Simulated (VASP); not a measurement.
# B63N64 (a cell with a defect) in VASP: single point with HSE06

Aim: the single point of B63N64 (a cell with a defect) with HSE06.

Program: VASP 6.6.1. These are calculated values, not measurements. Logs are shortened: lines on timing, memory, paths and dates and some standing lists are left out, and cuts for length are marked.

## (1) The cell of the first run

The cell holds a defect, 127 atoms: a = 10.225 Å, b = 10.225 Å, c = 10.225 Å, α = 60.00°, β = 60.00°, γ = 60.00°.

## (2) Single point, HSE06

Input file POSCAR:

```
B63N64
1.0
    0.0000000000      7.2300000000     -7.2300000000
    7.2300000000      7.2300000000      0.0000000000
    7.2300000000      0.0000000000     -7.2300000000
B N
63 64
Direct
    0.2474027879      0.4977938986      0.2474027879
    0.2489523092      0.7510476908      0.2489523092
    0.2474027879      0.0074005257      0.2474027879
    0.0074005257      0.4977938986      0.2474027879
    0.0005015662      0.7501839309      0.2488129367
    0.0005015662      0.0005015662      0.2488129367
[... 119 lines left out ...]
    0.4373553014      0.4373553014      0.4373553014
    0.4373553014      0.6879340958      0.4373553014
```

Input file INCAR.step1:

```
  PREC = Accurate
  ENCUT = 520
  EDIFF = 1E-5
  ISMEAR = 0
  SIGMA = 0.01
  LREAL = Auto
  LASPH = T
  NELM = 100
  ALGO = Normal
  ISIF = 2
  LWAVE = T
  LCHARG = F
  NBANDS = 324
  GGA = PE
  NELECT = 512.0
  LUSENCCL = F
```

Input file INCAR.step2:

```
  PREC = Accurate
  ENCUT = 520
  EDIFF = 1E-6
  ISMEAR = 0
  SIGMA = 0.01
  LREAL = Auto
  LASPH = T
  NELM = 100
  ALGO = Normal
  ISIF = 2
  LWAVE = F
  LCHARG = F
  GGA = PE
  LHFCALC = T
  HFSCREEN = 0.2079
  PRECFOCK = Fast
  NBANDS = 324
  ISTART = 1
  NELECT = 512.0
  LUSENCCL = F
```

Input file KPOINTS:

```
regular mesh
0
Gamma
  1 1 1
```

Potentials or basis: VASP PAW PBE potentials, release 64 (B, N).

Command:

```sh
> cat potpaw_PBE.64/B/POTCAR potpaw_PBE.64/N/POTCAR > POTCAR
> cp INCAR.step1 INCAR
> mpirun -np 1 vasp_gam > vasp.out
> cp INCAR.step2 INCAR
> mpirun -np 1 vasp_gam > vasp.out
```

OUTCAR:

```text
PREC = Accurate
   ENCUT = 520
   EDIFF = 1E-6
   ISMEAR = 0
   LREAL = Auto
   LASPH = T
   NELM = 100
   ISIF = 2
   GGA = PE
   LHFCALC = T
   HFSCREEN = 0.2079
   PRECFOCK = Fast
   ISTART = 1
   NELECT = 512.0

 ion  position               nearest neighbor table
   1  0.247  0.498  0.247-  64 1.46  77 1.59 113 1.59  65 1.61
   2  0.249  0.751  0.249-  65 1.54  66 1.54  78 1.57 114 1.57
   3  0.247  0.007  0.247-  67 1.46  79 1.59 115 1.59  66 1.61
   4  0.007  0.498  0.247-  64 1.46 116 1.59  71 1.59  68 1.61
   5  0.001  0.750  0.249-  65 1.56  68 1.56  69 1.56 117 1.57
   6  0.001  0.001  0.249-  66 1.56  70 1.56  69 1.56 118 1.57
[... 55 lines left out ...]
  62  0.499  0.249  0.499- 125 1.55 126 1.57 110 1.57 122 1.57
  63  0.500  0.500  0.500- 111 1.57 123 1.57 127 1.57 126 1.57
  64  0.182  0.454  0.182-   1 1.46   4 1.46  16 1.46
  65  0.187  0.690  0.187-   2 1.54   5 1.56  17 1.56   1 1.61
  66  0.187  0.935  0.187-   2 1.54   6 1.56  18 1.56   3 1.61
  67  0.182  0.182  0.182-   3 1.46   7 1.46  19 1.46
  68  0.935  0.690  0.187-   8 1.54   5 1.56  20 1.56   4 1.61
  69  0.938  0.938  0.187-  21 1.56   9 1.56   5 1.56   6 1.56
  70  0.935  0.187  0.187-  10 1.54   6 1.56  22 1.56   7 1.61
  71  0.938  0.437  0.187-  23 1.55  11 1.55   7 1.59   4 1.59
  72  0.690  0.935  0.187-   8 1.54   9 1.56  24 1.56  12 1.61
  73  0.690  0.187  0.187-  10 1.54   9 1.56  25 1.56  13 1.61
  74  0.688  0.438  0.187-  26 1.56  14 1.57  11 1.57  10 1.57
  75  0.688  0.688  0.187-  27 1.56  15 1.57  11 1.57   8 1.57
  76  0.454  0.182  0.182-  13 1.46  12 1.46  28 1.46
  77  0.437  0.437  0.187-  29 1.55  14 1.55   1 1.59  13 1.59
  78  0.438  0.688  0.187-  30 1.56  14 1.57  15 1.57   2 1.57
  79  0.437  0.938  0.187-  31 1.55  15 1.55   3 1.59  12 1.59
  80  0.187  0.690  0.935-  32 1.54  20 1.56  17 1.56  16 1.61
  81  0.187  0.938  0.938-  21 1.56  17 1.56  33 1.56  18 1.56
  82  0.187  0.187  0.935-  34 1.54  22 1.56  18 1.56  19 1.61
[... 27 lines left out ...]
 110  0.438  0.187  0.688-  46 1.56  62 1.57  47 1.57  34 1.57
 111  0.437  0.437  0.688-  63 1.57  47 1.57  35 1.57  44 1.57
 112  0.182  0.182  0.454-  49 1.46  48 1.46  52 1.46
 113  0.187  0.437  0.437-  53 1.55  50 1.55   1 1.59  49 1.59
 114  0.187  0.688  0.438-  54 1.56  50 1.57  51 1.57   2 1.57
 115  0.187  0.938  0.437-  55 1.55  51 1.55   3 1.59  48 1.59
 116  0.938  0.437  0.437-  53 1.55  56 1.55   4 1.59  52 1.59
 117  0.937  0.688  0.437-  57 1.56  54 1.56   5 1.57  53 1.58
 118  0.937  0.937  0.437-  54 1.56  58 1.56   6 1.57  55 1.58
 119  0.938  0.187  0.437-  55 1.55  59 1.55   7 1.59  52 1.59
 120  0.688  0.688  0.438-  57 1.56  56 1.57  60 1.57   8 1.57
 121  0.688  0.937  0.437-  57 1.56  58 1.56   9 1.57  61 1.58
 122  0.688  0.187  0.438-  58 1.56  62 1.57  59 1.57  10 1.57
 123  0.688  0.437  0.437-  63 1.57  59 1.57  11 1.57  56 1.57
 124  0.437  0.938  0.437-  61 1.55  60 1.55  12 1.59  48 1.59
 125  0.437  0.187  0.437-  61 1.55  62 1.55  13 1.59  49 1.59
 126  0.437  0.437  0.437-  63 1.57  50 1.57  62 1.57  14 1.57
 127  0.437  0.688  0.437-  63 1.57  51 1.57  15 1.57  60 1.57

  LATTYP: Found a face centered cubic cell.
 ALAT       =    14.4600000000

  Lattice vectors:

 A1 = (   0.0000000000,   7.2300000000,  -7.2300000000)
 A2 = (   7.2300000000,   7.2300000000,   0.0000000000)
 A3 = (   7.2300000000,   0.0000000000,  -7.2300000000)

Analysis of symmetry for initial positions (statically):
=====================================================================
 Subroutine PRICEL returns:
 Original cell was already a primitive cell.

 Routine SETGRP: Setting up the symmetry group for a
 face centered cubic supercell.

 Subroutine GETGRP returns: Found 24 space group operations
 (whereof 24 operations were pure point group operations)
 out of a pool of 48 trial point group operations.

The static configuration has the point symmetry T_d .

Analysis of symmetry for dynamics (positions and initial velocities):
=====================================================================
 Subroutine PRICEL returns:
 Original cell was already a primitive cell.

 Routine SETGRP: Setting up the symmetry group for a
 face centered cubic supercell.

 Subroutine GETGRP returns: Found 24 space group operations
 (whereof 24 operations were pure point group operations)
 out of a pool of 48 trial point group operations.

The dynamic configuration has the point symmetry T_d .

 Subroutine INISYM returns: Found 24 space group operations
 (whereof 24 operations are pure point group operations),
 and found     1 'primitive' translations

----------------------------------------------------------------------------------------

                                     Primitive cell

  volume of cell :     755.8661

  direct lattice vectors                    reciprocal lattice vectors
     0.000000000  7.230000000 -7.230000000    -0.069156293  0.069156293 -0.069156293
     7.230000000  7.230000000  0.000000000     0.069156293  0.069156293  0.069156293
     7.230000000  0.000000000 -7.230000000     0.069156293 -0.069156293 -0.069156293

  length of vectors
    10.224764056 10.224764056 10.224764056     0.119782214  0.119782214  0.119782214

  position of ions in fractional coordinates (direct lattice)
     0.247402788  0.497793899  0.247402788
     0.248952309  0.751047691  0.248952309
     0.247402788  0.007400526  0.247402788
     0.007400526  0.497793899  0.247402788
     0.000501566  0.750183931  0.248812937
     0.000501566  0.000501566  0.248812937
[... 119 lines left out ...]
     0.437355301  0.437355301  0.437355301
     0.437355301  0.687934096  0.437355301

  ion indices of the primitive-cell ions
   primitive index   ion index
                 1           1
                 2           2
                 3           3
                 4           4
                 5           5
                 6           6
[... 87 lines left out ...]
                94          94
                95          95
   k-points           NKPTS =      1   k-points in BZ     NKDIM =      1   number of bands    NBANDS=    324
   number of dos      NEDOS =    301   number of ions     NIONS =    127
   total plane-waves  NPLWV = 512000
   dimension x,y,z NGX =    80 NGY =   80 NGZ =   80
   dimension x,y,z NGXF=   160 NGYF=  160 NGZF=  160
   ions per type =              63  64
   NGX,Y,Z   is equivalent  to a cutoff of  13.01, 13.01, 13.01 a.u.
   NGXF,Y,Z  is equivalent  to a cutoff of  26.01, 26.01, 26.01 a.u.
 SYSTEM =  unknown system
   PREC   = accura    normal or accurate (medium, high low for compatibility)
   ISTART =      1    job   : 0-new  1-cont  2-samecut
   ICHARG =      0    charge: 1-file 2-atom 10-const
   ISPIN  =      1    spin polarized calculation?
   LNONCOLLINEAR =      F non collinear calculations
   LSORBIT =      F    spin-orbit coupling
   LASPH  =      T    aspherical Exc in radial PAW
   ENCUT  =  520.0 eV  38.22 Ry    6.18 a.u.  19.01 19.01 19.01*2*pi/ulx,y,z
   NELM   =    100;   NELMIN=  2; NELMDL=  0     # of ELM steps
   EDIFF  = 0.1E-05   stopping-criterion for ELM
   LREAL  =      T    real-space projection
   EDIFFG = 0.1E-04   stopping-criterion for IOM
   NSW    =      0    number of steps for IOM
   IBRION =     -1    ionic relax: 0-MD 1-quasi-New 2-CG
   NFREE  =      0    steps in history (QN), initial steepest desc. (CG)
   ISIF   =      2    stress and relaxation
   ISYM   =      3    0-nonsym 1-usesym 2-fastsym
   POTIM  = 0.5000    time-step for ionic-motion
   TEBEG  =    0.0;   TEEND  =   0.0 temperature during run
   PSTRESS=    0.0 pullay stress
   NELECT =     512.0000    total number of electrons
   NUPDOWN=      -1.0000    fix difference up-down
   EMIN   =  10.00;   EMAX   =-10.00  energy-range for DOS
   EFERMI =   0.00;   METHOD = LEGACY
   ISMEAR =     0;   SIGMA  =   0.01  broadening in eV -4-tet -1-fermi 0-gaus
   EFERMI_NEDOS =   21; number of points for ismear=-14 and -15
   IALGO  =     38    algorithm
   IMIX   =      1    mixing-type and parameters
     AMIX     =   0.40;   BMIX     =  1.00
     AMIX_MAG =   1.60;   BMIX_MAG =  1.00
  volume/ion in A,a.u.               =       5.95        40.16
  Fermi-wavevector in a.u.,A,eV,Ry     =   1.437749  2.716952 28.124920  2.067123
  Thomas-Fermi vector in A             =   2.556793
   LORBIT       =      0    0 simple, 1 ext, 2 COOP (PROOUT), +10 PAW based schemes
   GGA     = PE    functional components
   LHFCALC =     T    Hartree Fock is set to
   PRECFOCK=fast      Normal, Fast or Accurate (Low or Medium for compatibility)
   ENCUT4O =  -1.0   cutoff for four orbital integrals eV
   NKREDX  =     1    reduce k-point grid by
   NKREDY  =     1    reduce k-point grid by
   NKREDZ  =     1    reduce k-point grid by
   AEXX    =    0.2500 exact exchange contribution
   HFSCREEN=    0.2079 screening length (either q_TF or 0.3 A-1)
   HFSCREENC=   0.2079 screening length for correlation (either q_TF or 0.3 A-1)
   ENCUTFOCK=  -1.0 apply spherical cutoff to Coloumb kernel
   IVDW    =     0    specifies the selected vdW correction
   LEPSILON=     F    determine dielectric tensor
   LRPA    =     F    only Hartree local field effects (RPA)
 non-spin polarized calculation
 Gauss-broadening in eV      SIGMA  =   0.01
  energy-cutoff  :      520.00
  volume of cell :      755.87
 maximum number of plane-waves:     10090
 NGX is ok and might be reduce to    80
  NGX = 40; NGY = 40; NGZ = 40

 number of electron     511.9999948 magnetization

 Free energy of the ion-electron system (eV)
  ---------------------------------------------------
  ext. energy  EPLUGINS =         0.00000000
  ---------------------------------------------------
  free energy    TOTEN  =     -1255.73145651 eV

  energy without entropy =    -1255.73145651  energy(sigma->0) =    -1255.73145651

 E-fermi :   8.2849     XC(G=0): -10.4692

 val. band max:        8.2300835271   @ k =   0.0000   0.0000   0.0000
 cond. band min:      12.2119900486   @ k =   0.0000   0.0000   0.0000
 fundamental gap:      3.9819065215
 Fermi energy:         8.2848529493

 k-point     1 :       0.0000    0.0000    0.0000
  band No.  band energies     occupation
      1     -15.7606      2.00000
      2     -14.2827      2.00000
      3     -14.1952      2.00000
      4     -14.1952      2.00000
      5     -14.1952      2.00000
      6     -14.1798      2.00000
[... 260 lines left out ...]
    267      15.3178      0.00000
    268      15.3178      0.00000
 [bands above 268 left out]

------------------------ aborting loop because EDIFF is reached ----------------------------------------

  FORCE on cell =-STRESS in cart. coord.  units (eV):
  Direction    XX          YY          ZZ          XY          YZ          ZX
  --------------------------------------------------------------------------------------
  -------------------------------------------------------------------------------------
  Total       18.1642167     18.1642167     18.1642167      0.0000000      0.0000000      0.0000000
  in kB       38.5019183     38.5019183     38.5019183      0.0000000      0.0000000      0.0000000
  external PRESSURE =      38.5019183 kB  Pullay stress =       0.0000000 kB

 VOLUME and BASIS-vectors are now :
 -----------------------------------------------------------------------------
  energy-cutoff  :      520.00
  volume of cell :      755.87
      direct lattice vectors                 reciprocal lattice vectors
     0.000000000  7.230000000 -7.230000000    -0.069156293  0.069156293 -0.069156293
     7.230000000  7.230000000  0.000000000     0.069156293  0.069156293  0.069156293
     7.230000000  0.000000000 -7.230000000     0.069156293 -0.069156293 -0.069156293

 POSITION                                       TOTAL-FORCE (eV/Angst)
 -----------------------------------------------------------------------------------
      5.38777      5.38777     -3.57744         0.015552      0.015552      0.004383
      7.23000      7.23000     -3.59985         0.000000      0.000000      0.005100
      1.84223      1.84223     -3.57744        -0.015552     -0.015552      0.004383
      5.38777      3.65256     -1.84223         0.015552      0.004383      0.015552
      7.22275      5.42746     -1.80254         0.000213      0.001499      0.001499
      1.80254      0.00725     -1.80254        -0.001499     -0.000213      0.001499
[... 119 lines left out ...]
      6.32416      6.32416     -6.32416        -0.002372     -0.002372      0.002372
      8.13584      8.13584     -6.32416         0.002372      0.002372      0.002372
 -----------------------------------------------------------------------------------
    total drift:                               -0.000818     -0.000808      0.000802

  FREE ENERGIE OF THE ION-ELECTRON SYSTEM (eV)
  ---------------------------------------------------
  free  energy   TOTEN  =     -1255.7314565124 eV

  energy  without entropy=    -1255.7314565124  energy(sigma->0) =    -1255.73145651
```

Run time: 7.6 min. Hardware: 1 × NVIDIA H100 80GB with 1 thread of Intel Xeon Platinum 8481C at 2.70GHz (Sapphire Rapids), shared host; peak memory 1.7 GiB.

Results:

| Quantity | Value |
| --- | --- |
| Free energy | -1255.7315 eV |
| Largest force | 0.189 eV/Å |

Forces on the atoms (eV/Å):
```
B    0.016  0.016  0.004
B    0.000  0.000  0.005
B   -0.016 -0.016  0.004
B    0.016  0.004  0.016
B    0.000  0.001  0.001
B   -0.001  0.000  0.001
B   -0.004 -0.016  0.016
B    0.000  0.005  0.000
B   -0.001  0.001  0.000
B   -0.005  0.000  0.000
B    0.003 -0.003 -0.001
B   -0.016  0.004 -0.016
B   -0.004  0.016 -0.016
B    0.003 -0.001 -0.003
B    0.001 -0.003 -0.003
B    0.004  0.016  0.016
B    0.001  0.000  0.001
B    0.000 -0.001  0.001
B   -0.016 -0.004  0.016
B    0.001  0.001  0.000
B    0.000  0.000  0.000
B   -0.001 -0.001  0.000
B    0.000  0.000 -0.001
B    0.000  0.001 -0.001
B   -0.001  0.000 -0.001
B    0.001 -0.001 -0.001
B    0.001 -0.001 -0.001
B   -0.016  0.016 -0.004
B    0.000 -0.001  0.000
B    0.001 -0.001 -0.001
B    0.001  0.000  0.000
B    0.005  0.000  0.000
B    0.001 -0.001  0.000
B    0.000 -0.005  0.000
B   -0.003  0.003 -0.001
B    0.001  0.000 -0.001
B    0.000 -0.001 -0.001
B   -0.001  0.001 -0.001
B   -0.001  0.001 -0.001
B    0.000  0.000 -0.005
B   -0.001 -0.001  0.001
B    0.000  0.000  0.000
B    0.001  0.001  0.001
B   -0.003 -0.001  0.003
B   -0.001 -0.001  0.001
B    0.001  0.001  0.001
B    0.001  0.003  0.003
B    0.004 -0.016 -0.016
B    0.016 -0.004 -0.016
B   -0.001  0.003 -0.003
B   -0.003  0.001 -0.003
B    0.016 -0.016 -0.004
B   -0.001  0.000  0.000
B   -0.001  0.001 -0.001
B    0.000  0.001  0.000
B   -0.001 -0.003  0.003
B   -0.001 -0.001  0.001
B    0.001  0.001  0.001
B    0.003  0.001  0.003
B   -0.003 -0.003  0.001
B    0.000  0.000  0.001
B    0.003  0.003  0.001
B    0.000  0.000  0.000
N    0.109  0.109  0.109
N   -0.008 -0.008  0.004
N    0.008  0.008  0.004
N   -0.109 -0.109  0.109
N   -0.008  0.004 -0.008
N    0.000  0.000  0.000
N   -0.004  0.008 -0.008
N   -0.002  0.002  0.004
N    0.008  0.004  0.008
N   -0.004 -0.008  0.008
N   -0.005  0.001  0.001
N   -0.001  0.005  0.001
N   -0.109  0.109 -0.109
N   -0.002  0.004  0.002
N   -0.001  0.001  0.005
N   -0.004  0.002  0.002
N    0.004 -0.008 -0.008
N    0.000  0.000  0.000
N    0.008 -0.004 -0.008
N    0.002 -0.002  0.004
N    0.000  0.000  0.000
N    0.000  0.000  0.000
N    0.000  0.000  0.001
N    0.000  0.000  0.001
N    0.008 -0.008 -0.004
N    0.000  0.001  0.000
N   -0.001  0.001  0.001
N   -0.001  0.000  0.000
N    0.002  0.004 -0.002
N    0.000  0.001  0.000
N   -0.001  0.000  0.000
N   -0.004 -0.002 -0.002
N    0.004  0.008  0.008
N   -0.008 -0.004  0.008
N    0.001 -0.005  0.001
N    0.005 -0.001  0.001
N   -0.008  0.008 -0.004
N    0.001  0.000  0.000
N    0.001 -0.001  0.001
N    0.000 -0.001  0.000
N    0.001  0.001 -0.005
N    0.001  0.001 -0.001
N   -0.001 -0.001 -0.001
N   -0.001 -0.001 -0.005
N    0.005  0.001 -0.001
N    0.000  0.000 -0.001
N   -0.001 -0.005 -0.001
N    0.002 -0.002 -0.002
N    0.109 -0.109 -0.109
N    0.004 -0.002  0.002
N    0.001 -0.001  0.005
N    0.002 -0.004  0.002
N    0.004  0.002 -0.002
N    0.001  0.000  0.000
N    0.000 -0.001  0.000
N   -0.002 -0.004 -0.002
N    0.001  0.005 -0.001
N    0.000  0.000 -0.001
N   -0.005 -0.001 -0.001
N   -0.002  0.002 -0.002
N    0.002  0.002 -0.004
N   -0.002 -0.002 -0.004
N   -0.002 -0.002  0.002
N    0.002  0.002  0.002
```

Levels at points of the mesh, in eV from the Fermi level:
| k point | band 252 | band 253 | band 254 | band 255 | band 256 | band 257 | band 258 | band 259 | band 260 | band 261 |
| --- | --- | --- | --- | --- | --- | --- | --- | --- | --- | --- |
| (0.00, 0.00, 0.00) | -2.05 | -2.05 | -0.05 | -0.05 | -0.05 | 3.93 | 3.93 | 3.93 | 6.34 | 6.34 |

Caveat: the k points lie up to 0.75 Å⁻¹ apart; the cell carries a net charge on a neutralising background, which shifts energy and pressure; the cell is charged against a uniform background, so pressure and absolute levels hang on convention; the PAW data sets were made with another functional, which shifts forces and pressure a little.
